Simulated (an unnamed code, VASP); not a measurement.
**PdS2 in two plane-wave programs**

Wanted: the spread between two codes on one cell, functional and k mesh. The cell is taken from a series of runs on this material, whose earlier steps may have relaxed, scaled, displaced or heated it; both programs get it as it stands.

Method: plane waves, with VASP 6.6.1 beside it; PBE, in the unnamed code.

## (1) The structure

The cell holds 3 atoms: 1 Pd and 2 S. Cell: a = 3.986 Å, b = 3.986 Å, c = 30.000 Å, α = 90.0°, β = 90.0°, γ = 120.0°. Vacuum lies along c.

## (2) the unnamed code: zone-centre phonons, PBE, pair 1

The unnamed code runs on its PAW soft_1 files.

Second derivatives magnify differences that forces hide, and they need a tight electronic threshold.

Input file input.yaml:

```yaml
crystal:
  lattice:
    - [3.985889413, 0.0, 0.0]
    - [-1.9929447065, 3.4518814883, 0.0]
    - [0.0, 0.0, 30.0]
  atoms:
    - { symbol: Pd, position: [0.3333333333, 0.6666666667, 0.3333333333] }
    - { symbol: S, position: [0.6666666667, 0.3333333333, 0.3676430174] }
    - { symbol: S, position: [0.6666666667, 0.3333333333, 0.2990236493] }
  periodic: [true, true, false]
kpoints:
  mp_grid: { grid: [12, 12, 1] }
hamiltonian:
  xc: pbe
  pseudopotentials: { kind: paw, paw: { folder: soft_1 } }
scf:
  occupations: { method: methfessel_paxton, width: 0.2 }
output:
  eigenvalues: true
phonons:
  method: dfpt
```

Started as:

```
$ dft run input.yaml --threads 4 --pin off --max-ram 16384MiB --backend cpu --events-out ev --progress --plain --runs-dir out
```

Numbers of over 12 decimals in the logs are rounded to 6 here.

The program printed:

```text
Engine: dft, aarch64-unknown-linux-gnu
Pseudopotentials: kind: paw
Pseudopotential: Pd, paw, valence charge 18, recommended cutoff 420 eV (normal), soft_1/Pd.paw
Pseudopotential: S, paw, valence charge 6, recommended cutoff 420 eV (normal), soft_1/S.paw
Functional definition: PBE
  parameter kappa = 0.804
  parameter beta = 0.066725
  exchange = pbe_x(kappa = kappa, mu = beta*pi^2/3)
  correlation = pbe_c(beta = beta)
Crystal: 3 atoms, lattice volume = 412.765 Å³
Basis set: ecut = 420 eV, 8141 PW (Γ), exchange–correlation on 54×54×432 points (8 copies of the dense FFT grid, shifted against one another)
Bands: 19, of which v1, the nominal top of the filled ones, is band 15 counted from 1 (14 counted from 0)
Symmetry: 12 space group operations
k-points: 43 of 144 (irreducible under 2 space group operations, time reversal used)
Non-local potential: Pd, projectors of the file, l = 0: 2, l = 1: 2, l = 2: 2, l = 3: 1
Non-local potential: S, projectors of the file, l = 0: 2, l = 1: 2, l = 2: 1
PAW form: soft (Blöchl's): semilocal exchange-correlation on the pseudo side does not see the compensation charge
PAW one-centre angular grid: Pd, 590 points (default); XC on 64 Gauss nodes
PAW one-centre angular grid: S, 110 points (default); XC on 64 Gauss nodes
Initial density: superposition of atomic densities (neutral atoms: chi_scale 0, normalization atom)
Initial wavefunctions: pseudopotential atomic-orbital guess
Functional: x = pbe(κ = 0.804, μ = 0.219515), c = pbe(β = 0.066725)
SCF iter   1: F=—  HF=-8779.416208 eV  |F-HF|=—  |Δ(HF+E_count)|=         —  Δρ=5.40e-2  dr2=1.90e1  ethr=3.10e-3  ⟨swp⟩=13.1  Hψ=7366  notcnv=0
preconditioner: auto → LDOS  [metal: Δε(μ)=0.024 eV  Ē_g=8.073 eV  σ=0.200 eV  W_gap=0.10  n_scr=16 (ndim 8)  ℏωp=8.6 eV  f_vac=0.804  D(μ)=1.93/eV (n_scr^D=8)  β→1.0]
SCF iter   2: F=—  HF=-8777.175055 eV  |F-HF|=—  |Δ(HF+E_count)|=    2.24e0  S|Δr|=    0.00e0  Δρ=2.19e-2  dr2=1.11e0  ethr=3.10e-3  ⟨swp⟩=4.3  Hψ=2533  notcnv=0
SCF iter   3: F=—  HF=-8776.865748 eV  |F-HF|=—  |Δ(HF+E_count)|=   3.09e-1  S|Δr|=    0.00e0  Δρ=8.07e-3  dr2=2.63e-1  ethr=3.10e-3  ⟨swp⟩=3.2  Hψ=2355  notcnv=0
SCF iter   4: F=—  HF=-8776.803773 eV  |F-HF|=—  |Δ(HF+E_count)|=   6.20e-2  S|Δr|=    0.00e0  Δρ=1.79e-3  dr2=1.73e-2  ethr=8.77e-4  ⟨swp⟩=3.6  Hψ=2139  notcnv=0
SCF iter   5: F=—  HF=-8776.799439 eV  |F-HF|=—  |Δ(HF+E_count)|=   4.33e-3  S|Δr|=    0.00e0  Δρ=2.97e-4  dr2=4.05e-4  ethr=5.75e-5  ⟨swp⟩=2.7  Hψ=1555  notcnv=0
SCF iter   6: F=—  HF=-8776.799617 eV  |F-HF|=—  |Δ(HF+E_count)|=   1.78e-4  S|Δr|=    0.00e0  Δρ=7.62e-5  dr2=2.14e-5  ethr=1.35e-6  ⟨swp⟩=3.1  Hψ=1830  notcnv=0
SCF iter   7: F=—  HF=-8776.799723 eV  |F-HF|=—  |Δ(HF+E_count)|=   1.06e-4  S|Δr|=    0.00e0  Δρ=1.46e-5  dr2=8.13e-7  ethr=7.14e-8  ⟨swp⟩=3.1  Hψ=1638  notcnv=0
SCF iter   8: F=—  HF=-8776.799804 eV  |F-HF|=—  |Δ(HF+E_count)|=   8.11e-5  S|Δr|=    0.00e0  Δρ=3.81e-6  dr2=7.27e-8  ethr=2.71e-9  ⟨swp⟩=3.5  Hψ=1963  notcnv=0
SCF iter   9: F=—  HF=-8776.799804 eV  |F-HF|=—  |Δ(HF+E_count)|=   2.80e-7  S|Δr|=    0.00e0  Δρ=8.02e-7  dr2=2.08e-9  ethr=2.42e-10  ⟨swp⟩=3.1  Hψ=1788  notcnv=0
SCF iter  10: F=—  HF=-8776.799804 eV  |F-HF|=—  |Δ(HF+E_count)|=   7.21e-9  S|Δr|=    0.00e0  Δρ=1.98e-7  dr2=1.20e-10  ethr=6.95e-12  ⟨swp⟩=3.3  Hψ=1884  notcnv=0
SCF iter  11: F=-8776.799804 eV  HF=-8776.799804 eV  |F-HF|=1.09e-11  |Δ(HF+E_count)|=   1.28e-9  S|Δr|=    0.00e0  Δρ=2.40e-8  dr2=2.31e-12  ethr=1.00e-12  ⟨swp⟩=19.3  Hψ=7526  notcnv=0
SCF 1 converged in 11 iterations: F = -8776.799804 eV  dr2 = 2.31e-12
  greatest PAW one-centre occupation: 1.000 electrons in one spin orbital (limit 2), on the Pd atom at site 0 (counted from 0), in its partial waves of l = 0
DFPT response loops at Γ: preconditioner auto → none (partly filled bands, converged f_vac=0.811); β = 0.50; Broyden in place of MSR1
SCF converged after 11 iterations
Stability not checked: this state was not tested for a lower state beside it, because cold or Methfessel-Paxton smearing, or corrected tetrahedra, fill the levels in a way that the test cannot read (fill_not_monotonic; see scf.lower_state_search)
Free energy (F): -8776.799804 eV
Harris-Foulkes:  -8776.799804 eV  (|F-HF|=1.09e-11)
Internal energy: -8776.802316 eV  (E = F + TS)
E sigma→0 (E₀):  -8776.800432 eV
Entropy (-TS):   0.002511 eV (0.837 meV/atom)
Fermi energy:    -4.237236 eV
Step filling:    the computed levels leave a gap of 0.0000 eV = 0.0 smearing widths at the electron count; against every level under it full and every level over it empty, smearing changes F+E_penalty+E_count by +1.084 meV and its σ→0 estimate by +0.457 meV
--- Per-component energies (eV) ---
  E_band       = -717.930002
  E_kinetic    = 656.347963
  E_local      = -41955.784408  (includes V_loc(G=0)·N_el)
  E_nonlocal   = 441.752361
  E_hartree    = 20461.633329
  E_xc         = -313.202235
  E_vxc        = -336.382851  (∫ρ·V_xc dr)
  E_paw        = -5028.762148  (= ΣΔE_a)
  E_vpaw       = -447.129998  (= ΣTr[D̂ρ^β])
  E_aug_tail   = 0.000235  (compensation charges beyond the density's cutoff)
  E_ewald      = 16961.212587
  E_smearing   = 0.002511  (= −TS)
  E_closure    = 0.000000  (closes the sum)
  Σ components = -8776.799804   (vs F -8776.799804, Δ=0.00e0)
--- Band table (eV; the first three rows and the last of 43) ---
  k-point 0: bands = [... 11 lower, -6.1563, -4.3163, -4.3163, -4.2158, -4.2158, -2.8673, -2.8342, -0.3399]
  k-point 1: bands = [... 11 lower, -6.1869, -4.6188, -4.4487, -4.3605, -4.1610, -2.8110, -2.4834, -0.2647]
  k-point 2: bands = [... 11 lower, -6.2885, -5.1806, -4.7918, -4.7048, -4.0171, -2.6495, -1.7974, -0.0450]
  k-point 42: bands = [... 11 lower, -6.9860, -6.8178, -5.9812, -5.9469, -3.6225, -1.8652, 0.9325, 1.2955]
--- Phonons (Γ-DFPT): 4 representative perturbations + reference, on 43 of 144 k-points (Σ response iterations 20) ---
  k mesh reduced under 2 symmetry operations, with k and −k counted as one. Each operation leaves every solved perturbation unchanged. A smaller set is not used because it would not reduce the number of displacements times k-points to solve
  ASR residual: 7.915e-5 → 0.000e0 eV/Å²; symmetrization residual: 2.173e-5 eV/Å²
  ASR residual per site (eV/Å²): 1.63e-5 7.92e-5 7.92e-5
  Γ frequencies (cm⁻¹): -150.13 -150.13 0.00 0.00 0.00 94.83 139.58 139.58 509.64
  non-analytic LO–TO correction: not included (Born effective charges unavailable; polar crystals: no LO–TO splitting at Γ)
```

It took 65 s on 4 threads of Arm Neoverse V1, shared host; peak memory 1.5 GiB.

The column dr2 measures how far the density is from self-consistency, as an energy; F and HF (Harris–Foulkes) agree once it is small.

(Continued in part 2 of 3.)

[Lines on the potential files, build, host, timing and source positions are cut from VASP's logs without a mark.]

[Logs are printed without paths, hosts, clocks, repeated set-up lines and the standing remarks that a program may print on its own settings, such as how far it seeks lower states.]

[Hosts, paths, dates, database ids (printed as entryN), source tags and the programs' standing remarks are cut or masked in the printed files.]

[VASP runs that did not converge can be left out without a line of their own.]
